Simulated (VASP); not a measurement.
# SnSeS in VASP: single point with HSE06

Aim: the single point of SnSeS with HSE06.

Everything below comes from runs of VASP 6.6.1. Logs are shortened: lines on timing, memory, paths and dates and some standing lists are left out, and cuts for length are marked.

## 1. The cell of the first run

The cell holds a slab with vacuum, 3 atoms: a = 3.648 Å, b = 3.648 Å, c = 29.800 Å, α = 90.00°, β = 90.00°, γ = 120.00°.

## 2. Single point, HSE06

POSCAR reads:

```
SnSeS
1.0
    3.6477638451      0.0000000000      0.0000000000
   -1.8238819226      3.1590561569      0.0000000000
    0.0000000000      0.0000000000     29.8000000000
Sn S Se
1 1 1
Direct
    0.3333333333      0.6666666667      0.5026035403
    0.6666666667      0.3333333333      0.5555371731
    0.6666666667      0.3333333333      0.4444628269
```

INCAR.step1 reads:

```
PREC = Accurate ; ENCUT = 520
EDIFF = 1E-5 ; ISMEAR = -1
SIGMA = 0.03 ; LREAL = F
LASPH = T ; NELM = 80
ALGO = Normal ; ISIF = 2
LWAVE = T ; LCHARG = F
LDIPOL = T ; IDIPOL = 3
DIPOL = 0.5 0.5 0.501 ; NBANDS = 20
GGA = PE ; LUSENCCL = F
```

INCAR.step2 reads:

```
PREC = Accurate ; ENCUT = 520
EDIFF = 1E-6 ; ISMEAR = -1
SIGMA = 0.03 ; LREAL = F
LASPH = T ; NELM = 80
ALGO = Normal ; ISIF = 2
LWAVE = F ; LCHARG = F
LDIPOL = T ; IDIPOL = 3
DIPOL = 0.5 0.5 0.501 ; GGA = PE
LHFCALC = T ; HFSCREEN = 0.2079
PRECFOCK = Normal ; NBANDS = 20
ISTART = 1 ; LUSENCCL = F
```

KPOINTS reads:

```
regular mesh
0
Gamma
  3 3 1
```

Potentials or basis: VASP PAW PBE potentials, release 64 (Sn_d, S, Se).

Command:

```sh
cat potpaw_PBE.64/Sn_d/POTCAR potpaw_PBE.64/S/POTCAR potpaw_PBE.64/Se/POTCAR > POTCAR
cp INCAR.step1 INCAR
mpirun -np 1 vasp_std > vasp.out
cp INCAR.step2 INCAR
mpirun -np 1 vasp_std > vasp.out
```

OUTCAR:

```text
PREC = Accurate
   ENCUT = 520
   EDIFF = 1E-6
   ISMEAR = -1
   LREAL = F
   LASPH = T
   NELM = 80
   ISIF = 2
   GGA = PE
   LHFCALC = T
   HFSCREEN = 0.2079
   PRECFOCK = Normal
   ISTART = 1

 ion  position               nearest neighbor table
   1  0.333  0.667  0.503-   2 2.63   2 2.63   2 2.63   3 2.73   3 2.73   3 2.73
   2  0.667  0.333  0.556-   1 2.63   1 2.63   1 2.63
   3  0.667  0.333  0.444-   1 2.73   1 2.73   1 2.73

  LATTYP: Found a hexagonal cell.
 ALAT       =     3.6477638451
 C/A-ratio  =     8.1693884981

  Lattice vectors:

 A1 = (   3.6477638451,   0.0000000000,   0.0000000000)
 A2 = (  -1.8238819226,   3.1590561569,   0.0000000000)
 A3 = (   0.0000000000,   0.0000000000,  29.8000000000)

Analysis of symmetry for initial positions (statically):
=====================================================================
 Subroutine PRICEL returns:
 Original cell was already a primitive cell.

 Routine SETGRP: Setting up the symmetry group for a
 hexagonal supercell.

 Subroutine GETGRP returns: Found  6 space group operations
 (whereof  6 operations were pure point group operations)
 out of a pool of 24 trial point group operations.

The static configuration has the point symmetry C_3v.

Analysis of symmetry for dynamics (positions and initial velocities):
=====================================================================
 Subroutine PRICEL returns:
 Original cell was already a primitive cell.

 Routine SETGRP: Setting up the symmetry group for a
 hexagonal supercell.

 Subroutine GETGRP returns: Found  6 space group operations
 (whereof  6 operations were pure point group operations)
 out of a pool of 24 trial point group operations.

The dynamic configuration has the point symmetry C_3v.

 Subroutine INISYM returns: Found  6 space group operations
 (whereof  6 operations are pure point group operations),
 and found     1 'primitive' translations

----------------------------------------------------------------------------------------

                                     Primitive cell

  volume of cell :     343.4000

  direct lattice vectors                    reciprocal lattice vectors
     3.647763845  0.000000000  0.000000000     0.274140554  0.158275122 -0.000000000
    -1.823881923  3.159056157  0.000000000     0.000000000  0.316550245  0.000000000
     0.000000000  0.000000000 29.800000000     0.000000000 -0.000000000  0.033557047

  length of vectors
     3.647763845  3.647763845 29.800000000     0.316550245  0.316550245  0.033557047

  position of ions in fractional coordinates (direct lattice)
     0.333333333  0.666666667  0.502603540
     0.666666667  0.333333333  0.555537173
     0.666666667  0.333333333  0.444462827

  ion indices of the primitive-cell ions
   primitive index   ion index
                 1           1
                 2           2
                 3           3

----------------------------------------------------------------------------------------

 KPOINTS: regular mesh

Automatic generation of k-mesh.
 Grid dimensions read from file:
 generate k-points for:    3    3    1

 Generating k-lattice:

  Cartesian coordinates                     Fractional coordinates (reciprocal lattice)
     0.091380185  0.052758374 -0.000000000     0.333333333  0.000000000  0.000000000
     0.000000000  0.105516748  0.000000000     0.000000000  0.333333333  0.000000000
     0.000000000 -0.000000000  0.033557047     0.000000000  0.000000000  1.000000000

  Length of vectors
     0.105516748  0.105516748  0.033557047

  Shift w.r.t. Gamma in fractional coordinates (k-lattice)
     0.000000000  0.000000000  0.000000000

 Subroutine IBZKPT returns following result:
 ===========================================

 Found      3 irreducible k-points:

 Following reciprocal coordinates:
            Coordinates               Weight
  0.000000  0.000000  0.000000      1.000000
  0.333333  0.000000  0.000000      6.000000
  0.333333  0.333333  0.000000      2.000000
   k-points           NKPTS =      3   k-points in BZ     NKDIM =      9   number of bands    NBANDS=     20
   number of dos      NEDOS =    301   number of ions     NIONS =      3
   total plane-waves  NPLWV = 175616
   dimension x,y,z NGX =    28 NGY =   28 NGZ =  224
   dimension x,y,z NGXF=    56 NGYF=   56 NGZF=  448
   ions per type =               1   1   1
   NGX,Y,Z   is equivalent  to a cutoff of  12.76, 12.76, 12.50 a.u.
   NGXF,Y,Z  is equivalent  to a cutoff of  25.52, 25.52, 24.99 a.u.
 SYSTEM =  unknown system
   PREC   = accura    normal or accurate (medium, high low for compatibility)
   ISTART =      1    job   : 0-new  1-cont  2-samecut
   ICHARG =      0    charge: 1-file 2-atom 10-const
   ISPIN  =      1    spin polarized calculation?
   LNONCOLLINEAR =      F non collinear calculations
   LSORBIT =      F    spin-orbit coupling
   LASPH  =      T    aspherical Exc in radial PAW
   ENCUT  =  520.0 eV  38.22 Ry    6.18 a.u.   6.78  6.78 55.41*2*pi/ulx,y,z
   NELM   =     80;   NELMIN=  2; NELMDL=  0     # of ELM steps
   EDIFF  = 0.1E-05   stopping-criterion for ELM
   LREAL  =      F    real-space projection
   EDIFFG = 0.1E-04   stopping-criterion for IOM
   NSW    =      0    number of steps for IOM
   IBRION =     -1    ionic relax: 0-MD 1-quasi-New 2-CG
   NFREE  =      0    steps in history (QN), initial steepest desc. (CG)
   ISIF   =      2    stress and relaxation
   ISYM   =      3    0-nonsym 1-usesym 2-fastsym
   POTIM  = 0.5000    time-step for ionic-motion
   TEBEG  =    0.0;   TEEND  =   0.0 temperature during run
   PSTRESS=    0.0 pullay stress
   NELECT =      26.0000    total number of electrons
   NUPDOWN=      -1.0000    fix difference up-down
   EMIN   =  10.00;   EMAX   =-10.00  energy-range for DOS
   EFERMI =   0.00;   METHOD = LEGACY
   ISMEAR =    -1;   SIGMA  =   0.03  broadening in eV -4-tet -1-fermi 0-gaus
   EFERMI_NEDOS =   21; number of points for ismear=-14 and -15
   IALGO  =     38    algorithm
   IMIX   =      1    mixing-type and parameters
     AMIX     =   0.40;   BMIX     =  1.00
     AMIX_MAG =   1.60;   BMIX_MAG =  1.00
  volume/ion in A,a.u.               =     114.47       772.46
  Fermi-wavevector in a.u.,A,eV,Ry     =   0.692573  1.308774  6.526143  0.479658
  Thomas-Fermi vector in A             =   1.774544
   LORBIT       =      0    0 simple, 1 ext, 2 COOP (PROOUT), +10 PAW based schemes
   GGA     = PE    functional components
   LHFCALC =     T    Hartree Fock is set to
   PRECFOCK=normal    Normal, Fast or Accurate (Low or Medium for compatibility)
   ENCUT4O =  -1.0   cutoff for four orbital integrals eV
   NKREDX  =     1    reduce k-point grid by
   NKREDY  =     1    reduce k-point grid by
   NKREDZ  =     1    reduce k-point grid by
   AEXX    =    0.2500 exact exchange contribution
   HFSCREEN=    0.2079 screening length (either q_TF or 0.3 A-1)
   HFSCREENC=   0.2079 screening length for correlation (either q_TF or 0.3 A-1)
   ENCUTFOCK=  -1.0 apply spherical cutoff to Coloumb kernel
   IVDW    =     0    specifies the selected vdW correction
   LEPSILON=     F    determine dielectric tensor
   LRPA    =     F    only Hartree local field effects (RPA)
 non-spin polarized calculation
  energy-cutoff  :      520.00
  volume of cell :      343.40
 maximum number of plane-waves:      9279
 NGX is ok and might be reduce to    28
  NGX = 24; NGY = 24; NGZ =180

 number of electron      26.0000000 magnetization

 dipolmoment           0.000000      0.000000      0.022845 electrons x Angstroem

 Free energy of the ion-electron system (eV)
  ---------------------------------------------------
  ext. energy  EPLUGINS =         0.00000000
  ---------------------------------------------------
  free energy    TOTEN  =       -13.96783373 eV

  energy without entropy =      -13.96783373  energy(sigma->0) =      -13.96783373

 E-fermi :  -3.2022     XC(G=0):  -1.9536

 val. band max:       -3.8793786816   @ k =   0.0000   0.0000   0.0000
 cond. band min:      -2.4764828941   @ k =   0.0000   0.0000   0.0000
 fundamental gap:      1.4028957875
 Fermi energy:        -3.2022194417

 k-point     1 :       0.0000    0.0000    0.0000
  band No.  band energies     occupation
      1     -27.9742      2.00000
      2     -27.9742      2.00000
      3     -27.8840      2.00000
      4     -27.8840      2.00000
      5     -27.8812      2.00000
      6     -19.5307      2.00000
      7     -17.8786      2.00000
      8     -10.9345      2.00000
      9      -6.0846      2.00000
     10      -5.2784      2.00000
     11      -5.2784      2.00000
     12      -3.8794      2.00000
     13      -3.8794      2.00000
     14      -2.4765      0.00000
     15       0.9896      0.00000
     16       1.4260      0.00000
     17       1.4260      0.00000
     18       1.9287      0.00000
     19       2.2695      0.00000
     20       2.3843      0.00000

 k-point     2 :       0.3333    0.0000    0.0000
  band No.  band energies     occupation
      1     -27.9949      2.00000
      2     -27.9368      2.00000
      3     -27.9172      2.00000
      4     -27.8942      2.00000
      5     -27.8462      2.00000
      6     -18.3767      2.00000
      7     -17.0416      2.00000
      8     -11.5097      2.00000
      9      -8.3784      2.00000
     10      -7.7984      2.00000
     11      -6.4982      2.00000
     12      -5.0310      2.00000
     13      -4.6200      2.00000
     14      -2.3783      0.00000
     15      -0.4308      0.00000
     16       1.7428      0.00000
     17       2.3310      0.00000
     18       3.1047      0.00000
     19       3.5818      0.00000
     20       3.9846      0.00000

 k-point     3 :       0.3333    0.3333    0.0000
  band No.  band energies     occupation
      1     -27.9623      2.00000
      2     -27.9446      2.00000
      3     -27.9279      2.00000
      4     -27.9163      2.00000
      5     -27.8348      2.00000
      6     -17.5172      2.00000
      7     -16.5230      2.00000
      8     -12.0809      2.00000
      9      -9.2700      2.00000
     10      -8.2488      2.00000
     11      -7.8773      2.00000
     12      -6.6862      2.00000
     13      -4.4879      2.00000
     14      -2.1088      0.00000
     15      -0.7450      0.00000
     16       3.1934      0.00000
     17       3.5034      0.00000
     18       5.2090      0.00000
     19       5.3784      0.00000
     20       5.4158      0.00000

------------------------ aborting loop because EDIFF is reached ----------------------------------------

 vacuum level on the upper side and lower side of the slab       (xc-potential included)         0.178        -0.174

  FORCE on cell =-STRESS in cart. coord.  units (eV):
  Direction    XX          YY          ZZ          XY          YZ          ZX
  --------------------------------------------------------------------------------------
  -------------------------------------------------------------------------------------
  Total        1.1084814      1.1084814     -0.7405354     -0.0000000      0.0000000      0.0000000
  in kB        5.1717634      5.1717634     -3.4550638     -0.0000000      0.0000000      0.0000000
  external PRESSURE =       2.2961543 kB  Pullay stress =       0.0000000 kB

 VOLUME and BASIS-vectors are now :
 -----------------------------------------------------------------------------
  energy-cutoff  :      520.00
  volume of cell :      343.40
      direct lattice vectors                 reciprocal lattice vectors
     3.647763845  0.000000000  0.000000000     0.274140554  0.158275122 -0.000000000
    -1.823881923  3.159056157  0.000000000     0.000000000  0.316550245  0.000000000
     0.000000000  0.000000000 29.800000000     0.000000000 -0.000000000  0.033557047

 POSITION                                       TOTAL-FORCE (eV/Angst)
 -----------------------------------------------------------------------------------
     -0.00000      2.10604     14.97759         0.000000     -0.000000     -0.068026
      1.82388      1.05302     16.55501        -0.000000      0.000000     -0.178567
      1.82388      1.05302     13.24499         0.000000     -0.000000      0.246594
 -----------------------------------------------------------------------------------
    total drift:                               -0.000000      0.000000     -0.000209

  FREE ENERGIE OF THE ION-ELECTRON SYSTEM (eV)
  ---------------------------------------------------
  free  energy   TOTEN  =       -13.9678337266 eV

  energy  without entropy=      -13.9678337265  energy(sigma->0) =      -13.96783373

 vacuum level on the upper side and lower side of the slab         2.453         2.095
```

It used 82 s of CPU time on 1 × NVIDIA H100 80GB with 1 thread of AMD EPYC 7R13 Processor (Zen 3) (shared host).

What came out:

* Free energy: -13.9678 eV
* Largest force: 0.247 eV/Å
* Band gap on the k mesh: 1.40 eV, direct

Forces on the atoms (eV/Å):
```
Sn   0.000  0.000 -0.068
S    0.000  0.000 -0.179
Se   0.000  0.000  0.247
```

Caveat: the k points lie up to 0.66 Å⁻¹ apart; the PAW data sets were made with another functional, which shifts forces and pressure a little; spin-orbit coupling is left out, which moves the levels of the heavy elements.
